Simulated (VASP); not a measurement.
# MnAlF$_{5}$ (space group Immm): computed properties

Calculation: PBEsol GGA, VASP's PBE PAW potentials (set 64) (plane waves; VASP).

For MnAlF5, the space group is Immm (71). The cell is a = 3.6002 Å, b = 6.2681 Å, c = 7.5634 Å, α = 90.00°, β = 90.00°, γ = 90.00°, the volume per atom is 12.19 Å³/atom and the band gap (over mesh and band path) is 2.37 eV. The smallest direct gap (over mesh and band path) comes out as 2.48 eV, the cell moment comes out as 5.00 μB and the band-edge character comes out as indirect, T to Γ. The density is 3.44 g/cm³.

Space group Immm (No. 71); a = 3.600 Å, b = 6.268 Å, c = 7.563 Å, α = 90.00°, β = 90.00°, γ = 90.00°

```
atom  site  symmetry       x       y       z
----  ----  --------  ------  ------  ------
Mn      2a       mmm  0.0000  0.0000  0.0000
Al      2c       mmm  0.0000  0.0000  0.5000
F       4h       m2m  0.5000  0.2081  0.0000
F       4i       mm2  0.0000  0.0000  0.2635
F       2d       mmm  0.0000  0.5000  0.0000
```
(The calculation used a cell of 7 atoms; values per cell refer to that cell.)

The run has a spin-polarised start. The cell holds one Mn atom, so the order is ferromagnetic. Other spin orders were not tried in this run.

The structure comes from a computed database's MnAlF5 entry (Immm); how it stands against other phases isn't given here. It was relaxed first. Symmetry was kept, so distortions that lower it aren't found.
